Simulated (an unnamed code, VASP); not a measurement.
**Cross-check of BiB between VASP and the unnamed code**

One calculation is typed for both programs; each brings its own data sets. How far apart do they land? The cell is generated by rule, not measured, and may not be a known phase. The cell is taken from a series of runs on this material, whose earlier steps may have relaxed, scaled, displaced or heated it; both programs get it as it stands.

Program: the unnamed code. Level of theory: plane waves, with VASP 6.6.1 beside it; r2SCAN. Results are calculated unless marked as measured.

**1. Starting point**

The structure is cubic, space group Pm-3m (No. 221). Conventional cell: a = 3.356 Å, b = 3.356 Å, c = 3.356 Å, α = 90.00°, β = 90.00°, γ = 90.00°. Nearest to B lie 8 Bi at 2.91 Å. Bi has 8 B at 2.91 Å nearest. Farther neighbours are not listed.

Structure file:

```xyz
2
Lattice="3.3563 0.0000 0.0000 0.0000 3.3563 0.0000 0.0000 0.0000 3.3563" Properties=species:S:1:pos:R:3 pbc="T T T"
B     0.0000    0.0000    0.0000
Bi    1.6781    1.6781    1.6781
```

**2. VASP: relaxation of cell and atoms, r2SCAN, pair 1**

The relaxed volume is the usual yardstick between codes: in a stiff, nearly cubic crystal its relative difference is about their pressure difference at one cell divided by the bulk modulus.

Lines of VASP's logs that name or quote its potential files are left out.

File INCAR:

```
SYSTEM = BiB
PREC = Accurate
ENCUT = 550
EDIFF = 1E-07
NELM = 120
ISMEAR = 0
SIGMA = 0.1
LREAL = .FALSE.
ALGO = Normal
METAGGA = R2SCAN
LASPH = .TRUE.
NBANDS = 15
LORBIT = 11
LWAVE = .FALSE.
LCHARG = .FALSE.
ISIF = 3
IBRION = 2
NSW = 80
EDIFFG = -0.005
GGA_COMPAT = .FALSE.
NELMIN = 4
LMIXTAU = .TRUE.
KPAR = 2
```

File POSCAR:

```
BiB
1.0
    3.3562710000      0.0000000000      0.0000000000
    0.0000000000      3.3562710000      0.0000000000
    0.0000000000      0.0000000000      3.3562710000
B Bi
1 1
Direct
    0.0000000000      0.0000000000      0.0000000000
    0.4999998510      0.4999998510      0.4999998510
```

File KPOINTS:

```
Automatic mesh
0
Gamma
12 12 12
0 0 0
```

PAW data sets: B and Bi_d (PBE family, release 64).

Command:

```console
> mpirun -np 2 vasp_std
```

Numbers of over 12 decimals in the logs are rounded to 6 here.

What it wrote:

```text
[banner, memory and clock lines left out]
running    2 mpi-ranks, on    1 nodes
 distrk:  each k-point on    1 cores,    2 groups
 distr:  one band on    1 cores,    1 groups

 POSCAR found type information on POSCAR B Bi
 POSCAR found :  2 types and       2 ions
|                                                                             |
|               ----> ADVICE to this user running VASP <----                  |
|                                                                             |
|     You enforced a specific xc type in the INCAR file but a different       |
|     [... a line on the potential file left out ...]
|     I HOPE YOU KNOW WHAT YOU ARE DOING!                                     |
|                                                                             |

 LDA part: xc-table for (None), standard interpolation
 POSCAR, INCAR and KPOINTS ok, starting setup
 FFT: planning ... GRIDC
 FFT: planning ... GRID_SOFT
 FFT: planning ... GRID
 WAVECAR not read
 entering main loop
       N       E                     dE             d eps       ncg     rms          rms(c)
DAV:   1     0.747738759220E+02    0.74774E+02   -0.10613E+04  2548   0.155E+03
DAV:   2    -0.582095902021E+02   -0.13298E+03   -0.12905E+03  2702   0.367E+02
DAV:   3    -0.663675762952E+02   -0.81580E+01   -0.80793E+01  3227   0.878E+01
DAV:   4    -0.665666249414E+02   -0.19905E+00   -0.19877E+00  3212   0.145E+01
DAV:   5    -0.665731407673E+02   -0.65158E-02   -0.65154E-02  3573   0.222E+00    0.162E+00
DAV:   6    -0.622998973814E+02    0.42732E+01   -0.15643E+00  3164   0.206E+01    0.103E+00
DAV:   7    -0.623899111356E+02   -0.90014E-01   -0.40306E-01  2597   0.676E+00    0.471E-01
DAV:   8    -0.623615536323E+02    0.28358E-01   -0.23554E-01  2646   0.392E+00    0.288E-01
DAV:   9    -0.624215809610E+02   -0.60027E-01   -0.26922E-02  2968   0.145E+00    0.167E-01
DAV:  10    -0.624215542355E+02    0.26725E-04   -0.32938E-02  2695   0.172E+00    0.115E-01
DAV:  11    -0.624260931087E+02   -0.45389E-02   -0.83438E-03  2786   0.790E-01    0.389E-02
DAV:  12    -0.624260783189E+02    0.14790E-04   -0.31789E-04  3277   0.209E-01    0.186E-02
DAV:  13    -0.624261554458E+02   -0.77127E-04   -0.18439E-04  3213   0.154E-01    0.832E-03
DAV:  14    -0.624261577482E+02   -0.23024E-05   -0.16416E-05  3122   0.373E-02    0.323E-03
DAV:  15    -0.624261587691E+02   -0.10208E-05   -0.21995E-06  3102   0.155E-02    0.222E-03
DAV:  16    -0.624261585099E+02    0.25915E-06   -0.58585E-07  3311   0.107E-02    0.938E-04
DAV:  17    -0.624261585935E+02   -0.83627E-07   -0.61844E-07  2898   0.729E-03
   1 F= -.62426159E+02 E0= -.62423560E+02  d E =-.624262E+02
 curvature:   0.00 expect dE= 0.000E+00 dE for cont linesearch  0.000E+00
 trial: gam= 0.00000 g(F)=  0.000E+00 g(S)=  0.549E-03 ort = 0.000E+00 (trialstep = 0.100E+01)
 search vector abs. value=  0.549E-03
 bond charge predicted
       N       E                     dE             d eps       ncg     rms          rms(c)
DAV:   1    -0.624331549181E+02   -0.69964E-02   -0.18328E-01  3220   0.724E+00    0.438E-01
DAV:   2    -0.624272472151E+02    0.59077E-02   -0.10113E-02  3158   0.178E+00    0.185E-01
DAV:   3    -0.624262366294E+02    0.10106E-02   -0.47915E-03  3845   0.110E+00    0.204E-02
DAV:   4    -0.624262709687E+02   -0.34339E-04   -0.53684E-04  2639   0.206E-01    0.147E-02
DAV:   5    -0.624263526120E+02   -0.81643E-04   -0.12124E-04  2660   0.105E-01    0.897E-03
DAV:   6    -0.624263051925E+02    0.47419E-04   -0.12217E-04  2681   0.102E-01    0.106E-02
DAV:   7    -0.624263670210E+02   -0.61829E-04   -0.21029E-05  2660   0.448E-02    0.413E-03
DAV:   8    -0.624263703492E+02   -0.33281E-05   -0.29368E-06  3207   0.171E-02    0.133E-03
DAV:   9    -0.624263707876E+02   -0.43839E-06   -0.15577E-06  2716   0.140E-02    0.492E-04
DAV:  10    -0.624263706468E+02    0.14075E-06   -0.34573E-07  2744   0.702E-03    0.393E-04
DAV:  11    -0.624263708229E+02   -0.17613E-06   -0.10246E-07  2126   0.425E-03    0.970E-05
DAV:  12    -0.624263708115E+02    0.11451E-07   -0.13253E-08  1540   0.191E-03
   2 F= -.62426371E+02 E0= -.62423834E+02  d E =-.212218E-03
 trial-energy change:   -0.000212  1 .order   -0.000201   -0.000549    0.000148
 step:   0.8035(harm=  0.7876)  dis= 0.00000  next Energy=   -62.426385 (dE=-0.227E-03)
 bond charge predicted
       N       E                     dE             d eps       ncg     rms          rms(c)
DAV:   1    -0.624266476293E+02   -0.27681E-03   -0.71235E-03  3220   0.144E+00    0.859E-02
DAV:   2    -0.624264220994E+02    0.22553E-03   -0.38997E-04  3136   0.348E-01    0.363E-02
DAV:   3    -0.624263817015E+02    0.40398E-04   -0.18753E-04  3831   0.217E-01    0.403E-03
DAV:   4    -0.624263814285E+02    0.27294E-06   -0.20859E-05  2569   0.408E-02    0.288E-03
DAV:   5    -0.624263847608E+02   -0.33323E-05   -0.47424E-06  2618   0.207E-02    0.177E-03
DAV:   6    -0.624263826374E+02    0.21234E-05   -0.48617E-06  2639   0.203E-02    0.211E-03
DAV:   7    -0.624263849498E+02   -0.23124E-05   -0.83836E-07  2611   0.895E-03    0.817E-04
DAV:   8    -0.624263850652E+02   -0.11535E-06   -0.10524E-07  1869   0.349E-03    0.231E-04
DAV:   9    -0.624263852091E+02   -0.14391E-06   -0.81873E-08  1666   0.357E-03    0.115E-04
DAV:  10    -0.624263852264E+02   -0.17377E-07   -0.26988E-08  1393   0.226E-03
   3 F= -.62426385E+02 E0= -.62423837E+02  d E =-.226633E-03
 curvature:  -0.39 expect dE=-0.408E-07 dE for cont linesearch -0.408E-07
 trial: gam= 0.00000 g(F)=  0.934E-46 g(S)=  0.104E-06 ort =-0.756E-05 (trialstep = 0.961E+00)
 search vector abs. value=  0.104E-06
 reached required accuracy - stopping structural energy minimisation
```

OUTCAR, selected parts (step 2):

```text
ion  position               nearest neighbor table
   1  0.000  0.000  0.000-   2 2.91   2 2.91   2 2.91   2 2.91   2 2.91   2 2.91   2 2.91   2 2.91

  LATTYP: Found a simple cubic cell.
 ALAT       =     3.3562710000

 Subroutine GETGRP returns: Found 48 space group operations
 (whereof 48 operations were pure point group operations)

The static configuration has the point symmetry O_h .

 Found     84 irreducible k-points:

   k-points           NKPTS =     84   k-points in BZ     NKDIM =     84   number of bands    NBANDS=     15

   dimension x,y,z NGX =    28 NGY =   28 NGZ =   28
   dimension x,y,z NGXF=    56 NGYF=   56 NGZF=   56

   ENCUT  =  550.0 eV  40.42 Ry    6.36 a.u.   6.42  6.42  6.42*2*pi/ulx,y,z

   NELECT =      18.0000    total number of electrons

 k-points in reciprocal lattice and weights: Automatic mesh
   0.00000000  0.00000000  0.00000000       0.001
   0.08333333  0.00000000  0.00000000       0.003
   0.16666667  0.00000000  0.00000000       0.003
   0.25000000  0.00000000  0.00000000       0.003
   0.33333333  0.00000000  0.00000000       0.003
   0.41666667  0.00000000  0.00000000       0.003
   0.50000000  0.00000000  0.00000000       0.002
   0.08333333  0.08333333  0.00000000       0.007
   0.16666667  0.08333333  0.00000000       0.014
[...]
0.50000000  0.50000000  0.41666667       0.003
   0.50000000  0.50000000  0.50000000       0.001

 average (electrostatic) potential at core
       1 -27.0003       2-109.7803

 E-fermi :   8.0429

 k-point     1 :       0.0000    0.0000    0.0000
  band No.  band energies     occupation
    ...
      6      -6.7724      2.00000
      7       5.3426      2.00000
      8       7.2436      2.00000
      9       7.2436      2.00000
     10       7.2436      2.00000
     11      14.2456      0.00000
     12      14.2456      0.00000
     13      16.3213      0.00000
     14      16.3213      0.00000
     15      16.3213      0.00000

 k-point     2 :       0.0833    0.0000    0.0000
  band No.  band energies     occupation
    ...
      6      -6.6792      2.00000
      7       4.7216      2.00000
      8       7.3492      2.00000
      9       7.3492      2.00000
     10       7.4889      2.00000
     11      14.3165      0.00000
     12      14.5607      0.00000
     13      16.0864      0.00000
     14      16.0864      0.00000
     15      16.2433      0.00000

 k-point     3 :       0.1667    0.0000    0.0000
  band No.  band energies     occupation
    ...
      6      -6.4021      2.00000
      7       3.4232      2.00000
      8       7.6623      2.00000
      9       7.6623      2.00000
     10       7.8941      1.96467
     11      14.4164      0.00000
     12      14.5294      0.00000
     13      15.4159      0.00000
     14      15.4159      0.00000
     15      17.0156      0.00000

  Total        0.0011999      0.0011999      0.0011999     -0.0000000     -0.0000000      0.0000000
  in kB        0.0511057      0.0511057      0.0511057     -0.0000000     -0.0000000      0.0000000
  external PRESSURE =       0.0511057 kB  Pullay stress =       0.0000000 kB

  energy-cutoff  :      550.00
  volume of cell :       37.62
      direct lattice vectors                 reciprocal lattice vectors
     3.350604534  0.000000000 -0.000000000     0.298453604  0.000000000  0.000000000
    -0.000000000  3.350604534 -0.000000000    -0.000000000  0.298453604 -0.000000000
    -0.000000000  0.000000000  3.350604534     0.000000000  0.000000000  0.298453604

 POSITION                                       TOTAL-FORCE (eV/Angst)
 -----------------------------------------------------------------------------------
      0.00000      0.00000      0.00000         0.000000     -0.000000      0.000000
      1.67530      1.67530      1.67530        -0.000000      0.000000      0.000000
 -----------------------------------------------------------------------------------
    total drift:                                0.000471      0.000471      0.000471

  FREE ENERGIE OF THE ION-ELECTRON SYSTEM (eV)
  ---------------------------------------------------
  free  energy   TOTEN  =       -62.4263852264 eV

  energy  without entropy=      -62.4212892900  energy(sigma->0) =      -62.42383726

 reached required accuracy - stopping structural energy minimisation

 total charge
# of ion       s       p       d       tot
------------------------------------------
    1        0.837   0.642   0.000   1.479
    2        1.530   1.222   9.955  12.707
--------------------------------------------------
tot          2.367   1.864   9.955  14.186

[... 3 further parts left out ...]
```

CONTCAR:

```
BiB
   1.00000000000000
     3.3506045338146140    0.0000000000000000   -0.0000000000000000
    -0.0000000000000000    3.3506045338146140   -0.0000000000000000
    -0.0000000000000000    0.0000000000000000    3.3506045338146140
  B               Bi
     1     1
Direct
     0.0000000000000000    0.0000000000000000    0.0000000000000000
     0.4999998509999983    0.4999998509999983    0.4999998509999983
```

**3. The unnamed code: relaxation of cell and atoms, r2SCAN, pair 1**

The unnamed code runs on its default PAW (the set named soft_2) files.

The same cell, functional, mesh and smearing now go to the unnamed code, which takes its cutoff from its data sets.

File input.yaml:

```yaml
crystal:
  lattice:
    - [3.3562707582, 0.0, 0.0]
    - [0.0, 3.3562707582, 0.0]
    - [0.0, 0.0, 3.3562707582]
  atoms:
    - { symbol: B, position: [0.0, 0.0, 0.0] }
    - { symbol: Bi, position: [0.5, 0.5, 0.5] }
kpoints:
  mp_grid: { grid: [12, 12, 12] }
hamiltonian:
  xc: r2scan
scf:
  occupations: { method: gaussian, width: 0.1 }
output:
  forces: true
  stress: true
  eigenvalues: true
relax:
  adjacent_minimum: "off"
  f_tol: 0.005
  max_steps: 80
  cell: { stress_tol: 0.05 }
```

Command:

```console
> dft run input.yaml --threads 4 --pin off --max-ram 7168MiB --backend cpu --events-out ev --progress --plain --runs-dir out
```

What it wrote:

```text
Engine: dft, aarch64-unknown-linux-gnu
Pseudopotentials: kind: paw
Pseudopotential: B, paw, valence charge 3, recommended cutoff 500 eV (meta_gga), B.paw
Pseudopotential: Bi, paw, valence charge 15, recommended cutoff 500 eV (meta_gga), Bi.paw
Functional definition: r2SCAN
  parameter k0 = 0.174
  parameter k1 = 0.065
  parameter a1 = 4.9479
  exchange = r2scan_x(k0 = k0, k1 = k1, a1 = a1)
  correlation = r2scan_c
Crystal: 2 atoms, lattice volume = 37.807 Å³
Basis set: ecut = 500 eV, 949 PW (Γ), exchange–correlation on 100×100×100 points (64 copies of the dense FFT grid, shifted against one another)
Bands: 13, of which v1, the nominal top of the filled ones, is band 9 counted from 1 (8 counted from 0)
Symmetry: 48 space group operations
Space group: Pm-3m (ITA 221), of the structure as read, at distance tolerance 3.4e-5 Å
k-points: 84 of 1728
Non-local potential: B, projectors of the file, l = 0: 2, l = 1: 2, l = 2: 1
Non-local potential: Bi, projectors of the file, l = 0: 2, l = 1: 2, l = 2: 2, l = 3: 2
PAW form: soft (Blöchl's): semilocal exchange-correlation on the pseudo side does not see the compensation charge
PAW frozen core: B, regenerated for the run's functional (the file was generated under x = pbe(κ = 0.804, μ = 0.219515), c = pbe(β = 0.066725))
PAW frozen core: Bi, regenerated for the run's functional (the file was generated under x = pbe(κ = 0.804, μ = 0.219515), c = pbe(β = 0.066725))
PAW one-centre angular grid: B, 302 points (default); XC on 160 Gauss nodes
PAW one-centre angular grid: Bi, 590 points (default); XC on 160 Gauss nodes
Initial density: superposition of atomic densities (neutral atoms: chi_scale 0, normalization atom), corrected by the library's trained network
Initial wavefunctions: pseudopotential atomic-orbital guess
Functional: x = r2scan, c = r2scan; τ floored in thin density (d = 2e-4 eV/Å³)
SCF iter   1: F=—  HF=-12564.177407 eV  |F-HF|=—  |Δ(HF+E_count)|=         —  Δρ=4.54e-3  dr2=1.08e-2  dr2_τ=7.82e-3  ethr=1.77e-3  ⟨swp⟩=5.2  Hψ=13183  notcnv=0  defer=76
automatic band count: the SCF goes on with 17 bands, as 13 were too few: the levels above may hold too much charge
preconditioner: auto → none  [metal: Δε(μ)=0.020 eV  Ē_g=24.216 eV  σ=0.100 eV  W_gap=0.11  n_scr=6 (ndim 8)  ℏωp=25.6 eV  f_vac=0.000  D(μ)=0.99/eV (n_scr^D=6)  sad-step TF]
SCF iter   2: F=—  HF=-12564.197592 eV  |F-HF|=—  |Δ(HF+E_count)|=   2.02e-2  Δρ=2.16e-3  dr2=1.98e-3  dr2_τ=6.46e-5  ethr=5.99e-5  ⟨swp⟩=2.1  Hψ=2907  notcnv=0  defer=226
SCF iter   3: F=—  HF=-12564.198491 eV  |F-HF|=—  |Δ(HF+E_count)|=   8.99e-4  Δρ=4.17e-4  dr2=3.76e-5  dr2_τ=2.23e-6  ethr=1.10e-5  ⟨swp⟩=2.7  Hψ=1872  notcnv=0  defer=226
SCF iter   4: F=—  HF=-12564.198538 eV  |F-HF|=—  |Δ(HF+E_count)|=   4.75e-5  Δρ=8.77e-5  dr2=2.55e-6  dr2_τ=9.98e-8  ethr=2.09e-7  ⟨swp⟩=2.9  Hψ=1958  notcnv=0  defer=226
SCF iter   5: F=—  HF=-12564.198543 eV  |F-HF|=—  |Δ(HF+E_count)|=   4.52e-6  Δρ=3.25e-5  dr2=2.82e-7  dr2_τ=1.16e-8  ethr=1.42e-8  ⟨swp⟩=2.0  Hψ=1563  notcnv=0  defer=226
SCF iter   6: F=-12564.198543 eV  HF=-12564.198543 eV  |F-HF|=8.92e-8  |Δ(HF+E_count)|=   8.39e-7  Δρ=1.16e-5  dr2=4.60e-8  dr2_τ=6.11e-10  ethr=5.56e-10  ⟨swp⟩=10.4  Hψ=8113  notcnv=0
SCF 1 converged in 6 iterations: F = -12564.198543 eV  dr2 = 4.60e-8
  greatest PAW one-centre occupation: 0.987 electrons in one spin orbital (limit 2), on the Bi atom at site 1 (counted from 0), in its partial waves of l = 2
relax step   1: F+E_penalty+E_count = -12564.19854345 eV  Δ(F+E_penalty+E_count) = +0.000e0 eV  max|allowed force component| = 1.853e-28 eV/Å  Δτ_max = 0.0000 Å  P = -0.472 GPa  Ω = 37.807 Å³  (6 SCF iters, dr2 threshold 1.00e-7 eV, accepted)
[...]
relax step   2: F+E_penalty+E_count = -12564.19790170 eV  Δ(F+E_penalty+E_count) = +6.417e-4 eV  max|allowed force component| = 6.275e-29 eV/Å  Δτ_max = 0.0000 Å  P = +0.861 GPa  Ω = 37.155 Å³  energy of the carried Pulay correction = +1.029e-4 eV  (6 SCF iters, dr2 threshold 2.00e-7 eV, rejected (line search))
[...]
relax step   3: F+E_penalty+E_count = -12564.19893461 eV  Δ(F+E_penalty+E_count) = -3.912e-4 eV  max|allowed force component| = 2.472e-29 eV/Å  Δτ_max = 0.0000 Å  P = -0.010 GPa  Ω = 37.573 Å³  energy of the carried Pulay correction = +3.665e-5 eV  (8 SCF iters, accepted)
[...]
relax step   4: F+E_penalty+E_count = -12564.19889822 eV  Δ(F+E_penalty+E_count) = +3.639e-5 eV  max|allowed force component| = 4.970e-29 eV/Å  Δτ_max = 0.0000 Å  P = -0.011 GPa  Ω = 37.573 Å³  stress off target by 1.10e-2 GPa  SCF on the basis re-selected at this cell (its energy is not comparable with the rows above)  (4 SCF iters)
basis re-selected at this cell: Δ(F+E_penalty+E_count) = +3.639e-5 eV, ΔP = -0.001 GPa vs the last step (what re-selecting the basis moved, of the pressure what is left beyond the Pulay correction that the steps carried, after the strain that the cell walked since its last selection, with what the two solves' SCF thresholds leave and, on support functions, any second-order correction that the steps lacked; it is no m [...]
SCF converged after 4 iterations
Free energy (F): -12564.198898 eV
Harris-Foulkes:  -12564.198898 eV  (|F-HF|=5.46e-12)
Internal energy: -12564.193848 eV  (E = F + TS)
E sigma→0 (E₀):  -12564.196373 eV
Entropy (-TS):   -0.005050 eV (-2.525 meV/atom)
Fermi energy:    11.837601 eV
--- Per-component energies (eV) ---
  E_band       = -72.518554
  E_kinetic    = 338.779295
  E_local      = -1412.383615  (includes V_loc(G=0)·N_el)
  E_nonlocal   = 577.047499
  E_hartree    = 451.838326
  E_xc         = -169.250609
  E_vxc        = -193.417784  (∫ρ·V_xc dr)
  E_paw        = -10768.740677  (= ΣΔE_a)
  E_vpaw       = -298.729925  (= ΣTr[D̂ρ^β])
  E_aug_tail   = -0.000255  (compensation charges beyond the density's cutoff)
  E_vtau       = 12.509549  (kinetic-family band-sum trace: ∫τ·v_τ [+ j·A + Jᵃ·Aᵃ] dr)
  E_ewald      = -1582.340919
  E_core_change = 0.857105  (= ΣΔE_core)
  E_smearing   = -0.005050  (= −TS)
  E_closure    = -0.000000  (closes the sum)
  Σ components = -12564.198898   (vs F -12564.198898, Δ=0.00e0)
--- Forces (eV/Å), atoms counted from 1 ---
  atom   1  B      0.00000000     0.00000000     0.00000000
  atom   2  Bi    -0.00000000     0.00000000     0.00000000
  max |Σ_I F_I| component: 1.03e-28 eV/Å
--- Stress (GPa, compression-positive) ---
       -0.011015      -0.000000      -0.000000
       -0.000000      -0.011015       0.000000
        0.000000       0.000000      -0.011015
  P = ⅓ Tr σ = -0.0110 GPa (-0.110 kbar)
--- Band table (eV; the first three rows and the last of 84) ---
  k-point 0: bands = [... 5 lower, -2.9678, 9.1609, 11.0371, 11.0371, 11.0371, 18.0304, 18.0304, 20.1408, ... 4 higher]
  k-point 1: bands = [... 5 lower, -2.8744, 8.5329, 11.1429, 11.1429, 11.2889, 18.1007, 18.3492, 19.9047, ... 4 higher]
  k-point 2: bands = [... 5 lower, -2.5967, 7.2275, 11.4564, 11.4564, 11.6996, 18.2210, 18.3118, 19.2309, ... 4 higher]
  k-point 83: bands = [... 5 lower, 3.2597, 7.3246, 9.4936, 9.4936, 9.4936, 10.6217, 10.6217, 10.6217, ... 4 higher]
--- Relaxed structure (3 steps of the walk, 2 accepted, 1 SCFs on fresh bases) ---
  F+E_penalty+E_count = -12564.19889822 eV   max|allowed force component| = 4.970e-29 eV/Å   (the final SCF, on the basis selected at the relaxed cell)
  cell:  # Å, volume = 37.5733 Å³
    - [3.349343, 0, 0.0]
    - [0, 3.349343, 0.0]
    - [0.0, 0.0, 3.349343]
  atoms:
    - { symbol: B, position: [0, 0, 0.0] }
    - { symbol: Bi, position: [0.500000, 0.500000, 0.500000] }
```

Elapsed: 9.1 s, on 4 threads of Arm Neoverse V1, shared host; peak memory 0.45 GiB.

**4. Differences**

Known differences besides the potentials themselves: VASP keeps PBE cores, the unnamed code makes them for the functional; the cutoff is 500 eV in the unnamed code and 550 eV in VASP; the unnamed code adds a Pulay correction to the stress that steers its cell, VASP none. Total energies have different zeros and are not compared.

Both answers:

```csv
quantity,unnamed code,VASP,difference
volume (Å³),37.57,37.62,-0.11 %
"edge a after relaxation, in the typed setting (Å)",3.349,3.351,-0.04 %
```

(Part 1 of 2 ends here.)

[Lines on the potential files, build, host, timing and source positions are cut from VASP's logs without a mark.]

[Logs are printed without paths, hosts, clocks, repeated set-up lines and the standing remarks that a program may print on its own settings, such as how far it seeks lower states.]

[Hosts, paths, dates, database ids (printed as entryN), source tags and the programs' standing remarks are cut or masked in the printed files.]

[VASP runs that did not converge can be left out without a line of their own.]
